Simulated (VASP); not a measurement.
Input for VASP

### POSCAR
```
GeRh
1
    5.6863140000     0.0000000000     0.0000000000
    0.0000000000     3.3018150000     0.0000000000
    0.0000000000     0.0000000000     6.4729980000
Ge Rh
4 4
Direct
  0.8082600000   0.7500000000   0.4364300000
  0.1917400000   0.2500000000   0.5635700000
  0.6917400000   0.2500000000   0.9364300000
  0.3082600000   0.7500000000   0.0635700000
  0.9954400000   0.7500000000   0.7966200000
  0.0045600000   0.2500000000   0.2033800000
  0.5045600000   0.2500000000   0.2966200000
  0.4954400000   0.7500000000   0.7033800000
```

### KPOINTS
```
Regular mesh
0
Gamma
3 6 3
0 0 0
```

### INCAR
```
LNONCOLLINEAR = T
MAGMOM = 0.0 0.0 0.0 0.0 0.0 0.0 0.0 0.0 0.0 0.0 0.0 0.0 0.0 0.0 0.0 0.0 0.0 0.0 0.0 0.0 0.0 0.0 0.0 0.0
NELM = 100
ENCUT = 300
LORBIT = 11
ISMEAR = 0
EDIFF = 1E-6
LSORBIT = T
LWAVE = F
LMAXMIX = 4
LREAL = F
ALGO = Normal   # blocked Davidson
SIGMA = 0.1
PREC = Accurate
GGA = PS
GGA_COMPAT = F
LCHARG = F
SYSTEM = GeRh
LASPH = T   # aspherical one-centre terms
ISIF = 2   # forces and stress, cell fixed
```

POTCAR, in this order: Ge_d Rh_pv (PBE.64 set). Program: vasp_ncl.

Translate this PBEsol+SOC calculation to the unnamed code.

One equivalent input (not run):
Unnamed-code input:
```yaml
crystal:
  lattice:
    - [5.6863140, 0.0000000, 0.0000000]
    - [0.0000000, 3.3018150, 0.0000000]
    - [0.0000000, 0.0000000, 6.4729980]
  atoms:
    - { symbol: Ge, position: [0.8082600, 0.7500000, 0.4364300] }
    - { symbol: Ge, position: [0.1917400, 0.2500000, 0.5635700] }
    - { symbol: Ge, position: [0.6917400, 0.2500000, 0.9364300] }
    - { symbol: Ge, position: [0.3082600, 0.7500000, 0.0635700] }
    - { symbol: Rh, position: [0.9954400, 0.7500000, 0.7966200] }
    - { symbol: Rh, position: [0.0045600, 0.2500000, 0.2033800] }
    - { symbol: Rh, position: [0.5045600, 0.2500000, 0.2966200] }
    - { symbol: Rh, position: [0.4954400, 0.7500000, 0.7033800] }
kpoints:
  mp_grid: { grid: [3, 6, 3] }
hamiltonian:
  xc: pbesol
  pseudopotentials: { kind: paw }
magnetization: { noncollinear: true, spin_orbit: true }
scf:
  occupations: { method: gaussian, width: 0.1 }
  max_iter: 100
output: { forces: true, stress: true, eigenvalues: true }
```
The two are equivalent in intent, not identical: each code has its own PAW files, so the cut-off isn't converted (ENCUT is set for VASP's; basis.ecutwfc is left out, and the unnamed code then takes the one that its files recommend); the unnamed code stops its SCF on the density residual and VASP on the energy change (EDIFF).

The structure comes from a computed database's GeRh entry; how it stands against other phases isn't given here. The cell was not relaxed at this level. The k-mesh is coarse (spacing up to 0.37 per Å, 2π included), so the numbers may not be converged in it. The run is one of a series of settings (GGA_COMPAT = .FALSE., LNONCOLLINEAR = .TRUE., LSORBIT = .TRUE., MAGMOM = 0.0 0.0 0.0 0.0 0.0 0.0 0.0 0.0 0.0 0.0 0.0 0.0 0.0 0.0 0.0 0.0 0.0 0.0 0.0 0.0 0.0 0.0 0.0 0.0, program vasp_ncl against the base run), some of them coarse on purpose.
